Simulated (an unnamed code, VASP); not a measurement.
## Cross-check of Te2As between VASP and the unnamed code

Aim: how closely do two programs agree when they are given the same cell, functional and k mesh? The cell is generated by rule, not measured, and may not be a known phase. The cell is taken from a series of runs on this material, whose earlier steps may have relaxed, scaled, displaced or heated it; both programs get it as it stands.

Method: plane waves, with VASP 6.6.1 beside it; LDA, in the unnamed code.

The structure was built from a prototype and need not be the compound's stable phase.

## 1. Set-up

It takes space group P4_2/nmc (No. 137, tetragonal). The conventional cell has a = 4.905 Å, b = 4.905 Å, c = 6.936 Å, α = 90.00°, β = 90.00°, γ = 90.00°. As has 8 Te at 2.96 to 3.05 Å nearest. Te has 4 As at 2.96 to 3.05 Å nearest. Farther neighbours and most contacts between anions are not listed.

Structure file:

```cif
data_structure
_symmetry_space_group_name_H-M 'P4_2/nmc:1'
_symmetry_Int_Tables_number 137
_cell_length_a 4.9048
_cell_length_b 4.9048
_cell_length_c 6.9365
_cell_angle_alpha 90.000
_cell_angle_beta 90.000
_cell_angle_gamma 90.000
_cell_volume 166.87
loop_
_atom_site_label
_atom_site_type_symbol
_atom_site_symmetry_multiplicity
_atom_site_Wyckoff_symbol
_atom_site_fract_x
_atom_site_fract_y
_atom_site_fract_z
_atom_site_occupancy
As1 As 2 a 0.50000 0.50000 0.50000 1
Te1 Te 4 d 0.00000 0.50000 0.23847 1
```

## 2. The unnamed code: single point, LDA, pair 1

The unnamed code runs on its default PAW (the set named soft_2) files.

A single point takes one fixed geometry, so differences don't come from the geometry; what else differs is listed under the comparison.

input.yaml

```yaml
crystal:
  lattice:
    - [0.0, -3.4682328996, -3.4682328996]
    - [0.0, 3.4682328996, -3.4682328996]
    - [6.9364657992, 0.0, 0.0]
  atoms:
    - { symbol: As, position: [0.5, 0.5, 0.5] }
    - { symbol: As, position: [0.0, 0.0, 0.0] }
    - { symbol: Te, position: [0.0, 0.5, 0.2384667492] }
    - { symbol: Te, position: [0.5, 0.0, 0.7615332508] }
    - { symbol: Te, position: [0.0, 0.5, 0.7384667492] }
    - { symbol: Te, position: [0.5, 0.0, 0.2615332508] }
kpoints:
  mp_grid: { grid: [6, 6, 4] }
hamiltonian:
  xc: lda
scf:
  occupations: { method: methfessel_paxton, width: 0.15 }
output:
  forces: true
  stress: true
  eigenvalues: true
```

Started as:

```console
$ dft run input.yaml --threads 8 --pin off --max-ram 14336MiB --backend cpu --events-out ev --progress --plain --runs-dir out
```

Numbers of over 12 decimals in the logs are rounded to 6 here.

The program printed:

```text
Engine: dft, aarch64-unknown-linux-gnu
Pseudopotentials: kind: paw
Pseudopotential: As, paw, valence charge 15, recommended cutoff 420 eV (normal), As.paw
Pseudopotential: Te, paw, valence charge 16, recommended cutoff 420 eV (normal), Te.paw
Functional definition: SPW92
  exchange = slater_x
  correlation = pw_c
Crystal: 6 atoms, lattice volume = 166.872 Å³
Basis set: ecut = 420 eV, 3299 PW (Γ)
Bands: 57, of which v1, the nominal top of the filled ones, is band 47 counted from 1 (46 counted from 0)
Symmetry: 16 space group operations
Space group: P42/nmc (ITA 137), of the structure as read, at distance tolerance 5.5e-5 Å
k-points: 30 of 144
Non-local potential: As, projectors of the file, l = 0: 2, l = 1: 2, l = 2: 3, l = 3: 1
Non-local potential: Te, projectors of the file, l = 0: 2, l = 1: 2, l = 2: 2, l = 3: 2
PAW form: soft (Blöchl's): semilocal exchange-correlation on the pseudo side does not see the compensation charge
PAW frozen core: As, regenerated for the run's functional, and the local potential with it (the file was generated under x = pbe(κ = 0.804, μ = 0.219515), c = pbe(β = 0.066725))
PAW frozen core: Te, regenerated for the run's functional, and the local potential with it (the file was generated under x = pbe(κ = 0.804, μ = 0.219515), c = pbe(β = 0.066725))
PAW one-centre angular grid: As, 590 points (default); XC on 64 Gauss nodes
PAW one-centre angular grid: Te, 590 points (default); XC on 64 Gauss nodes
Initial density: superposition of atomic densities (neutral atoms: chi_scale 0, normalization atom), corrected by the library's trained network
Initial wavefunctions: pseudopotential atomic-orbital guess
Functional: x = slater, c = lda
SCF iter   1: F=—  HF=-36854.201715 eV  |F-HF|=—  |Δ(HF+E_count)|=         —  Δρ=6.22e-3  dr2=9.60e-2  ethr=1.77e-3  ⟨swp⟩=8.0  Hψ=6736  notcnv=0
preconditioner: auto → LDOS  [metal: Δε(μ)=0.081 eV  Ē_g=8.714 eV  σ=0.150 eV  W_gap=0.40  n_scr=36 (ndim 8)  ℏωp=16.8 eV  f_vac=0.051  D(μ)=2.40/eV (n_scr^D=14)  β→1.0]
SCF iter   2: F=—  HF=-36854.180463 eV  |F-HF|=—  |Δ(HF+E_count)|=   2.13e-2  S|Δr|=    0.00e0  Δρ=3.02e-3  dr2=4.16e-2  ethr=1.02e-4  ⟨swp⟩=2.1  Hψ=2497  notcnv=0  defer=51
SCF iter   3: F=—  HF=-36854.169602 eV  |F-HF|=—  |Δ(HF+E_count)|=   1.09e-2  S|Δr|=    0.00e0  Δρ=5.89e-4  dr2=1.27e-3  ethr=4.42e-5  ⟨swp⟩=2.0  Hψ=2429  notcnv=0  defer=51
SCF iter   4: F=—  HF=-36854.169076 eV  |F-HF|=—  |Δ(HF+E_count)|=   5.25e-4  S|Δr|=    0.00e0  Δρ=8.83e-5  dr2=1.29e-5  ethr=1.35e-6  ⟨swp⟩=2.0  Hψ=2427  notcnv=0  defer=51
SCF iter   5: F=—  HF=-36854.169055 eV  |F-HF|=—  |Δ(HF+E_count)|=   2.08e-5  S|Δr|=    0.00e0  Δρ=3.27e-5  dr2=8.46e-7  ethr=1.37e-8  ⟨swp⟩=2.0  Hψ=2442  notcnv=0  defer=51
SCF iter   6: F=-36854.169056 eV  HF=-36854.169056 eV  |F-HF|=2.49e-8  |Δ(HF+E_count)|=   4.72e-7  S|Δr|=    0.00e0  Δρ=5.64e-6  dr2=4.35e-8  ethr=1.06e-10  ⟨swp⟩=10.6  Hψ=7502  notcnv=0
SCF 1 converged in 6 iterations: F = -36854.169056 eV  dr2 = 4.35e-8
  greatest PAW one-centre occupation: 0.999 electrons in one spin orbital (limit 2), on the As atom at site 1 (counted from 0), in its partial waves of l = 2
SCF converged after 6 iterations
Stability not checked: this state was not tested for a lower state beside it, because cold or Methfessel-Paxton smearing, or corrected tetrahedra, fill the levels in a way that the test cannot read (fill_not_monotonic; see scf.lower_state_search)
Free energy (F): -36854.169056 eV
Harris-Foulkes:  -36854.169056 eV  (|F-HF|=2.49e-8)
Internal energy: -36854.169087 eV  (E = F + TS)
E sigma→0 (E₀):  -36854.169064 eV
Entropy (-TS):   0.000031 eV (0.005 meV/atom)
Fermi energy:    10.059810 eV
--- Per-component energies (eV) ---
  E_band       = -1479.365905
  E_kinetic    = 933.294331
  E_local      = -8337.873838  (includes V_loc(G=0)·N_el)
  E_nonlocal   = -2551.729643
  E_hartree    = 5062.723765
  E_xc         = -654.744672
  E_vxc        = -579.963317  (∫ρ·V_xc dr)
  E_paw        = -21542.512654  (= ΣΔE_a)
  E_vpaw       = -1068.537761  (= ΣTr[D̂ρ^β])
  E_aug_tail   = -0.000685  (compensation charges beyond the density's cutoff)
  E_ewald      = -9770.190797
  E_core_change = 6.865105  (= ΣΔE_core)
  E_smearing   = 0.000031  (= −TS)
  E_closure    = 0.000000  (closes the sum)
  Σ components = -36854.169056   (vs F -36854.169056, Δ=0.00e0)
--- Forces (eV/Å), atoms counted from 1 ---
  atom   1  As     0.00000000     0.00000000     0.00000000
  atom   2  As     0.00000000     0.00000000    -0.00000000
  atom   3  Te    -0.11889650     0.00000000     0.00000000
  atom   4  Te     0.11889650    -0.00000000     0.00000000
  atom   5  Te    -0.11889650     0.00000000     0.00000000
  atom   6  Te     0.11889650    -0.00000000     0.00000000
  max |Σ_I F_I| component: 1.39e-17 eV/Å
--- Stress (GPa, compression-positive) ---
       -0.927734      -0.000000       0.000000
       -0.000000       0.328094       0.000000
        0.000000       0.000000       0.328094
  P = ⅓ Tr σ = -0.0905 GPa (-0.905 kbar)
--- Band table (eV; the first three rows and the last of 30) ---
  k-point 0: bands = [... 43 lower, 6.9119, 6.9592, 10.1460, 10.5412, 10.5412, 11.0547, 11.1176, 11.1176, ... 6 higher]
  k-point 1: bands = [... 43 lower, 7.8539, 7.8539, 9.8200, 10.0020, 10.0020, 10.1479, 10.5261, 11.3357, ... 6 higher]
  k-point 2: bands = [... 43 lower, 8.6608, 8.7215, 8.7215, 9.1941, 9.1941, 9.4767, 9.4767, 11.8129, ... 6 higher]
  k-point 29: bands = [... 43 lower, 7.4962, 10.3451, 10.3451, 11.0630, 11.0630, 11.2260, 11.2260, 11.9970, ... 6 higher]
```

Wall time 2.4 s (8 threads of Arm Neoverse V1, shared host); peak memory 0.73 GiB.

The run ends at a pressure of -0.09 GPa, with forces up to 0.12 eV/Å.

## 3. VASP: single point, LDA, pair 1

The same cell, functional (in two slightly different forms), mesh and smearing now go to VASP, with its own data sets.

Lines of VASP's logs that name or quote its potential files are left out.

INCAR

```
SYSTEM = Te2As
PREC = Accurate
ENCUT = 500
EDIFF = 1E-06
NELM = 120
ISMEAR = 1
SIGMA = 0.15
LREAL = .FALSE.
ALGO = Normal
GGA = PW92
NBANDS = 23
LORBIT = 11
LWAVE = .FALSE.
LCHARG = .FALSE.
ISIF = 2
LASPH = .TRUE.
GGA_COMPAT = .FALSE.
KPAR = 2
```

POSCAR

```
Te2As
1.0
    0.0000000000     -3.4682328996     -3.4682328996
    0.0000000000      3.4682328996     -3.4682328996
    6.9364657992      0.0000000000      0.0000000000
As Te
2 4
Direct
    0.5000000000      0.5000000000      0.5000000000
    0.0000000000      0.0000000000      0.0000000000
    0.0000000000      0.5000000000      0.2384667492
    0.5000000000      0.0000000000      0.7615332508
    0.0000000000      0.5000000000      0.7384667492
    0.5000000000      0.0000000000      0.2615332508
```

KPOINTS

```
Automatic mesh
0
Gamma
6 6 4
0 0 0
```

PAW data sets: As and Te (LDA family, release 64).

Started as:

```console
$ mpirun -np 2 vasp_std
```

The program printed:

```text
[banner, memory and clock lines left out]
running    2 mpi-ranks, on    1 nodes
 distrk:  each k-point on    1 cores,    2 groups
 distr:  one band on    1 cores,    1 groups

 POSCAR found type information on POSCAR AsTe
 POSCAR found :  2 types and       6 ions
|                                                                             |
|               ----> ADVICE to this user running VASP <----                  |
|                                                                             |
|     You enforced a specific xc type in the INCAR file but a different       |
|     [... a line on the potential file left out ...]
|     I HOPE YOU KNOW WHAT YOU ARE DOING!                                     |
|                                                                             |

 LDA part: xc-table for (Slater(with rela. corr.)+PW92), standard interpolation
 POSCAR, INCAR and KPOINTS ok, starting setup
 FFT: planning ... GRIDC
 FFT: planning ... GRID_SOFT
 FFT: planning ... GRID
 WAVECAR not read
 entering main loop
       N       E                     dE             d eps       ncg     rms          rms(c)
DAV:   1     0.147902499833E+03    0.14790E+03   -0.12636E+04  1380   0.118E+03
DAV:   2    -0.116206669081E+02   -0.15952E+03   -0.15291E+03  1834   0.175E+02
DAV:   3    -0.237517813773E+02   -0.12131E+02   -0.11857E+02  1660   0.506E+01
DAV:   4    -0.240634215717E+02   -0.31164E+00   -0.31034E+00  1752   0.904E+00
DAV:   5    -0.240744900774E+02   -0.11069E-01   -0.11066E-01  1877   0.159E+00    0.145E+01
DAV:   6    -0.240422996246E+02    0.32190E-01   -0.19736E-02  1642   0.636E-01    0.886E+00
DAV:   7    -0.240257078988E+02    0.16592E-01   -0.28922E-02  1576   0.765E-01    0.186E-01
DAV:   8    -0.240257393011E+02   -0.31402E-04   -0.83538E-04  1869   0.155E-01    0.156E-01
DAV:   9    -0.240257467184E+02   -0.74173E-05   -0.59039E-05  1809   0.399E-02    0.137E-01
DAV:  10    -0.240257442087E+02    0.25098E-05   -0.75550E-06  1692   0.140E-02    0.144E-02
DAV:  11    -0.240257443803E+02   -0.17162E-06   -0.68922E-07  1019   0.443E-03
   1 F= -.24025744E+02 E0= -.24025778E+02  d E =0.100212E-03
```

From OUTCAR (step 3):

```text
ion  position               nearest neighbor table
   1  0.500  0.500  0.500-   5 2.96   6 2.96   6 2.96   5 2.96   4 3.05   3 3.05   3 3.05   4 3.05

  LATTYP: Found a simple tetragonal cell.
 ALAT       =     4.9048220041
 C/A-ratio  =     1.4142135624

 Subroutine GETGRP returns: Found 16 space group operations
 (whereof  8 operations were pure point group operations)

The static configuration has the point symmetry D_2d.
 The point group associated with its full space group is D_4h.

 Found     30 irreducible k-points:

   k-points           NKPTS =     30   k-points in BZ     NKDIM =     30   number of bands    NBANDS=     23

   dimension x,y,z NGX =    36 NGY =   36 NGZ =   54
   dimension x,y,z NGXF=    72 NGYF=   72 NGZF=  108

   ENCUT  =  500.0 eV  36.75 Ry    6.06 a.u.   8.94  8.94 12.65*2*pi/ulx,y,z

   NELECT =      34.0000    total number of electrons

 k-points in reciprocal lattice and weights: Automatic mesh
   0.00000000  0.00000000  0.00000000       0.007
   0.16666667  0.00000000  0.00000000       0.028
   0.33333333  0.00000000  0.00000000       0.028
   0.50000000  0.00000000  0.00000000       0.014
   0.16666667  0.16666667  0.00000000       0.028
   0.33333333  0.16666667  0.00000000       0.056
   0.50000000  0.16666667  0.00000000       0.028
   0.33333333  0.33333333  0.00000000       0.028
   0.50000000  0.33333333  0.00000000       0.028
[...]
0.50000000  0.33333333  0.50000000       0.028
   0.50000000  0.50000000  0.50000000       0.007

 average (electrostatic) potential at core
       1 -52.4751       2 -52.4751       3 -89.1013       4 -89.1013       5 -89.1013
       6 -89.1013

 E-fermi :   6.6114

 k-point     1 :       0.0000    0.0000    0.0000
  band No.  band energies     occupation
    ...
     11       3.1382      2.00000
     12       3.1382      2.00000
     13       3.4541      2.00000
     14       3.4541      2.00000
     15       3.5016      2.00000
     16       6.7079      0.12299
     17       7.0927     -0.00006
     18       7.0927     -0.00006
     19       7.6010     -0.00000
     20       7.6640     -0.00000
    ...

 k-point     2 :       0.1667    0.0000    0.0000
  band No.  band energies     occupation
    ...
     13       3.5121      2.00000
     14       4.4719      2.00000
     15       4.4876      2.00000
     16       5.3913      2.00000
     17       6.5939      1.19577
     18       7.2042     -0.00000
     19       7.3413     -0.00000
     20       7.8812     -0.00000
     21       7.9935     -0.00000
     22       8.1256     -0.00000
    ...

 k-point     3 :       0.3333    0.0000    0.0000
  band No.  band energies     occupation
    ...
     13       4.0532      2.00000
     14       4.5747      2.00000
     15       5.2359      2.00000
     16       5.5884      2.00000
     17       5.6877      2.00000
     18       7.1085     -0.00003
     19       7.2643     -0.00000
     20       7.5134     -0.00000
     21       7.5163     -0.00000
     22       7.9071     -0.00000
    ...

  Total       -0.8884326      0.4311836      0.4311836      0.0000000      0.0000000     -0.0000000
  in kB       -8.5300255      4.1398834      4.1398834      0.0000000      0.0000000     -0.0000000
  external PRESSURE =      -0.0834196 kB  Pullay stress =       0.0000000 kB

  energy-cutoff  :      500.00
  volume of cell :      166.87
      direct lattice vectors                 reciprocal lattice vectors
     0.000000000 -3.468232900 -3.468232900     0.000000000 -0.144165635 -0.144165635
     0.000000000  3.468232900 -3.468232900     0.000000000  0.144165635 -0.144165635
     6.936465799  0.000000000  0.000000000     0.144165635  0.000000000  0.000000000

 POSITION                                       TOTAL-FORCE (eV/Angst)
 -----------------------------------------------------------------------------------
      3.46823      0.00000     -3.46823         0.000000      0.000000      0.000000
      0.00000      0.00000      0.00000         0.000000      0.000000      0.000000
      1.65412      1.73412     -1.73412        -0.118142     -0.000000     -0.000000
      5.28235     -1.73412     -1.73412         0.118142     -0.000000      0.000000
      5.12235      1.73412     -1.73412        -0.118142     -0.000000     -0.000000
      1.81412     -1.73412     -1.73412         0.118142      0.000000      0.000000
 -----------------------------------------------------------------------------------
    total drift:                               -0.000000      0.000000      0.000000

  FREE ENERGIE OF THE ION-ELECTRON SYSTEM (eV)
  ---------------------------------------------------
  free  energy   TOTEN  =       -24.0257443803 eV

  energy  without entropy=      -24.0258445927  energy(sigma->0) =      -24.02577778

 total charge
# of ion       s       p       d       tot
------------------------------------------
    1        1.385   1.164   0.057   2.606
    2        1.385   1.164   0.057   2.606
    3        1.445   1.822   0.046   3.313
    4        1.445   1.822   0.046   3.313
    5        1.445   1.822   0.046   3.313
    6        1.445   1.822   0.046   3.313
--------------------------------------------------
tot          8.549   9.617   0.297  18.463

[... 3 further parts left out ...]
```

The run ends at a pressure of -0.01 GPa, with forces up to 0.12 eV/Å.

## 4. Side by side

Known differences besides the potentials themselves: the data sets hold 94 valence electrons in the unnamed code (on its default PAW (the set named soft_2) files) and 34 in VASP; the cutoff is 420 eV in the unnamed code and 500 eV in VASP; VASP's log shows a relativistic correction to its local exchange, the unnamed code's none. Total energies have different zeros and are not compared.

Compared:

| quantity | unnamed code | VASP | difference |
| --- | --- | --- | --- |
| pressure (GPa) | -0.09 | -0.01 | -0.08 |

Forces (eV/Å; atoms numbered as in POSCAR):

| atom | unnamed code x, y, z | VASP x, y, z |
| --- | --- | --- |
| As1 | 0.000, 0.000, 0.000 | 0.000, 0.000, 0.000 |
| As2 | 0.000, 0.000, 0.000 | 0.000, 0.000, 0.000 |
| Te3 | -0.119, 0.000, 0.000 | -0.118, 0.000, 0.000 |
| Te4 | 0.119, 0.000, 0.000 | 0.118, 0.000, 0.000 |
| Te5 | -0.119, 0.000, 0.000 | -0.118, 0.000, 0.000 |
| Te6 | 0.119, 0.000, 0.000 | 0.118, 0.000, 0.000 |

The forces differ by 0.4 meV/Å r.m.s., which is 0.6 % of the r.m.s. force of 0.056 eV/Å (both taken over all components).

## 5. VASP: single point, LDA, pair 2

With cell and atoms fixed, the geometry can't cause a difference; cores, projectors, grids and the points listed under the comparison can.

INCAR is that of step 3.

POSCAR

```
Te2As
1.0
    0.0000000000     -3.4682328996     -3.4682328996
    0.0000000000      3.4682328996     -3.4682328996
    6.9364657992      0.0000000000      0.0000000000
As Te
2 4
Direct
    0.5000000000      0.5000000000      0.5000000000
    0.0000000000      0.0000000000      0.0000000000
    0.0000000000      0.5000000000      0.2298168110
    0.5000000000      0.0000000000      0.7701831890
    0.0000000000      0.5000000000      0.7298168110
    0.5000000000      0.0000000000      0.2701831890
```

KPOINTS is that of step 3.

Started as:

```console
$ mpirun -np 2 vasp_std
```

The program printed:

```text
[banner, memory and clock lines left out]
running    2 mpi-ranks, on    1 nodes
[...]
[... a notice as in an earlier step ...]

 LDA part: xc-table for (Slater(with rela. corr.)+PW92), standard interpolation
 POSCAR, INCAR and KPOINTS ok, starting setup
[...]
entering main loop
       N       E                     dE             d eps       ncg     rms          rms(c)
DAV:   1     0.147960582838E+03    0.14796E+03   -0.12637E+04  1380   0.118E+03
DAV:   2    -0.116004214343E+02   -0.15956E+03   -0.15286E+03  1818   0.175E+02
DAV:   3    -0.237955432153E+02   -0.12195E+02   -0.11925E+02  1681   0.507E+01
DAV:   4    -0.240999160190E+02   -0.30437E+00   -0.30306E+00  1738   0.905E+00
[...]
DAV:   9    -0.240597805661E+02   -0.31278E-05   -0.65129E-05  1716   0.417E-02    0.113E-01
DAV:  10    -0.240597781210E+02    0.24451E-05   -0.79310E-06  1764   0.144E-02    0.185E-02
DAV:  11    -0.240597782433E+02   -0.12231E-06   -0.66728E-07  1012   0.447E-03
   1 F= -.24059778E+02 E0= -.24058551E+02  d E =-.368257E-02
```

From OUTCAR (step 5):

```text
  Total       -0.6650432      0.3607964      0.3607964     -0.0000000      0.0000000     -0.0000000
  in kB       -6.3852172      3.4640806      3.4640806     -0.0000000      0.0000000     -0.0000000
  external PRESSURE =       0.1809813 kB  Pullay stress =       0.0000000 kB

 POSITION                                       TOTAL-FORCE (eV/Angst)
 -----------------------------------------------------------------------------------
      3.46823      0.00000     -3.46823         0.000000      0.000000      0.000000
      0.00000      0.00000      0.00000         0.000000     -0.000000     -0.000000
      1.59412      1.73412     -1.73412        -0.171948     -0.000000      0.000000
      5.34235     -1.73412     -1.73412         0.171948     -0.000000     -0.000000
      5.06235      1.73412     -1.73412        -0.171948      0.000000      0.000000
      1.87412     -1.73412     -1.73412         0.171948      0.000000     -0.000000
 -----------------------------------------------------------------------------------
    total drift:                                0.000000      0.000000      0.000000

  FREE ENERGIE OF THE ION-ELECTRON SYSTEM (eV)
  ---------------------------------------------------
  free  energy   TOTEN  =       -24.0597782433 eV

  energy  without entropy=      -24.0560956747  energy(sigma->0) =      -24.05855072

[... 2 parts as in an earlier step ...]

[... 1 further part left out ...]
[key lines of the parts left out:]
E-fermi :   6.5870
```

The run ends at a pressure of 0.02 GPa, with forces up to 0.17 eV/Å.

[end of part 1 of 2]

[Lines on the potential files, build, host, timing and source positions are cut from VASP's logs without a mark.]

[Logs are printed without paths, hosts, clocks, repeated set-up lines and the standing remarks that a program may print on its own settings, such as how far it seeks lower states.]

[Hosts, paths, dates, database ids (printed as entryN), source tags and the programs' standing remarks are cut or masked in the printed files.]

[VASP runs that did not converge can be left out without a line of their own.]
